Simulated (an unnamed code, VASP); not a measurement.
# Cross-check of WS2 (2H-WS2 bilayer, 2H (AA')) between VASP and the unnamed code, part 2 of 2

Aim: how closely do two programs agree when they are given the same cell, functional and k mesh? Of the first pair: The structure shown is the start of the unnamed-code relaxation below; VASP solves that cell, so the two are compared at the walk's first step.

VASP 6.6.1 and the unnamed code.

So far: The starting structure; the unnamed code: relaxation, PBE with D3(BJ); VASP: single point, PBE with D3(BJ), start cell, pair 1.

## 4. Side by side

Known differences besides the potentials themselves: the unnamed code cuts the interaction across the vacuum, VASP repeats the sheet with a dipole correction (LDIPOL); the data sets hold 52 valence electrons in the unnamed code (on its default PAW (the set named soft_2) files) and 36 in VASP; the cutoff is 420 eV in the unnamed code and 520 eV in VASP. Total energies have different zeros and are not compared.

Forces (eV/Å; atoms numbered as in POSCAR):

| atom | unnamed code x, y, z | VASP x, y, z |
| --- | --- | --- |
| S1 | 0.000, 0.000, 2.684 | 0.000, 0.000, 2.772 |
| S2 | 0.000, 0.000, -2.649 | 0.000, 0.000, -2.736 |
| S3 | 0.000, 0.000, 2.649 | 0.000, 0.000, 2.736 |
| S4 | 0.000, 0.000, -2.684 | 0.000, 0.000, -2.772 |
| W5 | 0.000, 0.000, 0.020 | 0.000, 0.000, 0.019 |
| W6 | 0.000, 0.000, -0.020 | 0.000, 0.000, -0.019 |

The forces differ by 41 meV/Å r.m.s., which is 3.2 % of the r.m.s. force of 1.298 eV/Å (both taken over all components). Where the cell holds vacuum, a pressure given here is an average over it and none of the material.

## 5. The unnamed code: relaxation, PBE with D3(BJ)

This run makes the geometry at which the two programs are then compared.

The structure compared here is the end of the unnamed-code relaxation.

This is the run of step 2 again, met here at its other cell.

## 6. VASP: single point, PBE with D3(BJ), relaxed cell, pair 2

The same cell, functional, mesh and smearing now go to VASP, with its own data sets.

The input, INCAR:

```
SYSTEM = WS2
PREC = Accurate
ENCUT = 520
EDIFF = 1E-06
NELM = 120
ISMEAR = -1
SIGMA = 0.05
LREAL = .FALSE.
ALGO = Normal
GGA = PE
IVDW = 12
NBANDS = 24
LASPH = .TRUE.
LORBIT = 11
LWAVE = .FALSE.
LCHARG = .FALSE.
ISIF = 2
LDIPOL = .TRUE.
IDIPOL = 3
DIPOL = 0.5 0.5 0.32
LVHAR = .TRUE.
GGA_COMPAT = .FALSE.
EFERMI = MIDGAP
NELMDL = -8
KPAR = 2
```

The input, POSCAR:

```
WS2
1.0
    3.1567087178      0.0000000000      0.0000000000
   -1.5783543589      2.7337899420      0.0000000000
    0.0000000000      0.0000000000     43.7024809328
S W
4 2
Direct
    0.3333333333      0.6666666667      0.2141381809
    0.3333333333      0.6666666667      0.2862429134
    0.0000000000      0.0000000000      0.3533372630
    0.0000000000      0.0000000000      0.4254419955
    0.0000000000      0.0000000000      0.2502128695
    0.3333333333      0.6666666667      0.3893673069
```

The input, KPOINTS:

```
Automatic mesh
0
Gamma
12 12 1
0 0 0
```

PAW data sets: S and W (PBE family, release 64).

Run with:

```sh
$ mpirun -np 2 vasp_std
```

Numbers of over 12 decimals in the logs are rounded to 6 here.

What it wrote:

```text
[... set-up lines as in an earlier step ...]
 entering main loop
       N       E                     dE             d eps       ncg     rms          rms(c)
DAV:   1     0.297975842315E+03    0.29798E+03   -0.12442E+04   912   0.112E+03
DAV:   2    -0.733490354523E+01   -0.30531E+03   -0.29352E+03  1408   0.220E+02
DAV:   3    -0.490795409463E+02   -0.41745E+02   -0.41477E+02  1200   0.960E+01
DAV:   4    -0.501891317751E+02   -0.11096E+01   -0.11044E+01  1272   0.192E+01
[...]
DAV:  29    -0.473680122911E+02   -0.22293E-05   -0.68945E-08   600   0.114E-03    0.164E-03
DAV:  30    -0.473680138643E+02   -0.15732E-05   -0.49463E-08   528   0.924E-04    0.198E-03
DAV:  31    -0.473680141900E+02   -0.32572E-06   -0.14626E-08   528   0.624E-04
   1 F= -.49585138E+02 E0= -.49585138E+02  d E =-.679586E-07
```

Hardware: 2 MPI ranks of Intel Xeon 6975P-C (Granite Rapids), shared host.

OUTCAR, selected parts (step 6):

```text
 Edisp (eV)   -2.21712

  Total      -0.48076    -0.48076    -0.40963    -0.00000    -0.00000     0.00000
  in kB      -2.04236    -2.04236    -1.74017    -0.00000    -0.00000     0.00000
  external pressure =       -1.94 kB  Pullay stress =        0.00 kB

 POSITION                                       TOTAL-FORCE (eV/Angst)
 -----------------------------------------------------------------------------------
     -0.00000      1.82253      9.35837         0.000000      0.000000      0.058480
     -0.00000      1.82253     12.50953         0.000000      0.000000     -0.056683
      0.00000      0.00000     15.44171         0.000000     -0.000000      0.056683
      0.00000      0.00000     18.59287        -0.000000      0.000000     -0.058480
      0.00000      0.00000     10.93492         0.000000      0.000000     -0.003065
     -0.00000      1.82253     17.01632        -0.000000     -0.000000      0.003065
 -----------------------------------------------------------------------------------
    total drift:                                0.000000     -0.000000      0.000006

  FREE ENERGIE OF THE ION-ELECTRON SYSTEM (eV)
  ---------------------------------------------------
  free  energy   TOTEN  =       -49.5851379042 eV

  energy  without entropy=      -49.5851378362  energy(sigma->0) =      -49.58513787

[... 1 part as in an earlier step ...]

[... 2 further parts left out ...]
[key lines of the parts left out:]
E-fermi :  -1.4018
```

## 7. Differences

What differs besides the data sets and the points named for the pairs above, as far as they apply: the data sets hold 52 valence electrons in the unnamed code (on its default PAW (the set named soft_2) files) and 36 in VASP. Total energies have different zeros and are not compared.

The two programs side by side:

```csv
quantity,unnamed code,VASP,difference
gap on the k mesh (eV),1.352,1.371,-0.018
```

Forces (eV/Å; atoms numbered as in POSCAR):

```csv
atom,"unnamed code x, y, z","VASP x, y, z"
S1,"0.000, 0.000, 0.001","0.000, 0.000, 0.058"
S2,"0.000, 0.000, 0.000","0.000, 0.000, -0.057"
S3,"0.000, 0.000, 0.000","0.000, 0.000, 0.057"
S4,"0.000, 0.000, -0.001","0.000, 0.000, -0.058"
W5,"0.000, 0.000, -0.002","0.000, 0.000, -0.003"
W6,"0.000, 0.000, 0.002","0.000, 0.000, 0.003"
```

The forces differ by 27 meV/Å r.m.s., where the r.m.s. force is 0.001 eV/Å in the unnamed code and 0.027 eV/Å in VASP: the atoms lie near their places of rest in the unnamed code, so a percentage would say little (all taken over all components). A gap on the mesh is an upper bound, since the band edges may lie between its points; neither run holds spin-orbit coupling, which can move the band edges of a compound of W. Where the cell holds vacuum, a pressure given here is an average over it and none of the material.

## 8. Summary of results

| Property | Result |
| --- | --- |
| r.m.s. force difference (single point, PBE with D3(BJ), start cell, pair 1) | 3.2 % of the r.m.s. force |
| r.m.s. force difference (single point, PBE with D3(BJ), relaxed cell, pair 2) | 27 meV/Å |

In words: The r.m.s. force difference is 27 meV/Å (single point, PBE with D3(BJ), relaxed cell, pair 2), beyond the 12 meV/Å picked in this series as the mark of a large difference. The data sets hold unlike numbers of valence electrons (52 in the unnamed code and 36 in VASP), so part of the differences may come from the potentials. What causes the difference of the single point, PBE with D3(BJ), start cell, pair 1 pair stays open here. What causes the difference of the single point, PBE with D3(BJ), relaxed cell, pair 2 pair stays open here. How closely two codes agree says nothing of how well the functional describes the real material.

[Lines on the potential files, build, host, timing and source positions are cut from VASP's logs without a mark.]

[Logs are printed without paths, hosts, clocks, repeated set-up lines and the standing remarks that a program may print on its own settings, such as how far it seeks lower states.]

[Hosts, paths, dates, database ids (printed as entryN), source tags and the programs' standing remarks are cut or masked in the printed files.]

[VASP runs that did not converge can be left out without a line of their own.]
